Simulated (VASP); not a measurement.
OSZICAR of a VASP run on CsPbI$_{3}$ (space group Pm-3m):

**OSZICAR**
```
       N       E                     dE             d eps       ncg     rms          rms(c)
DAV:   1     0.607420830503E+03    0.60742E+03   -0.26286E+04  1336   0.916E+02
DAV:   2     0.398685703121E+02   -0.56755E+03   -0.55971E+03  1596   0.270E+02
DAV:   3    -0.254320067080E+02   -0.65301E+02   -0.65108E+02  1424   0.111E+02
DAV:   4    -0.287816344912E+02   -0.33496E+01   -0.33454E+01  1752   0.333E+01
DAV:   5    -0.288758111694E+02   -0.94177E-01   -0.94162E-01  1648   0.405E+00    0.474E+00
DAV:   6    -0.281278318568E+02    0.74798E+00   -0.11848E+00  1736   0.474E+00    0.322E+00
DAV:   7    -0.280362541492E+02    0.91578E-01   -0.84965E-01  1672   0.306E+00    0.146E+00
DAV:   8    -0.280500536102E+02   -0.13799E-01   -0.11983E-01  1576   0.194E+00    0.400E-01
DAV:   9    -0.280489956818E+02    0.10579E-02   -0.49256E-03  1752   0.416E-01    0.239E-01
DAV:  10    -0.280491405094E+02   -0.14483E-03   -0.51438E-03  1632   0.368E-01    0.136E-01
DAV:  11    -0.280493926168E+02   -0.25211E-03   -0.92531E-04  1432   0.143E-01    0.302E-02
DAV:  12    -0.280493993056E+02   -0.66888E-05   -0.11938E-04  1808   0.661E-02    0.104E-02
DAV:  13    -0.280494003825E+02   -0.10768E-05   -0.10140E-05  1476   0.179E-02    0.593E-03
DAV:  14    -0.280494004366E+02   -0.54130E-07   -0.11232E-06  1024   0.637E-03
   1 F= -.28049400E+02 E0= -.28049400E+02  d E =-.125482E-51
```

Task: Which electronic solver shows in the log?

Result: It is blocked Davidson (ALGO = Normal, or the opening steps of other solvers). The INCAR had ALGO = Normal.

Task: Can the final energy be trusted as converged?

Result: The electronic loop converged, which doesn't show that the energy is converged with cutoff or k-mesh. It stopped with EDIFF = 1E-6, NELM = 100 (PBE GGA, plane waves, VASP's PBE PAW potentials (set 64)).

The structure comes from a computed database's CsPbI3 entry; how it stands against other phases isn't given here. The cell was not relaxed at this level. The run is one of a series of settings (here a 1×2×1 supercell of 10 atoms, with the base run's 4×4×4 Γ-centred mesh divided to match, 4×2×4), some of them coarse on purpose.
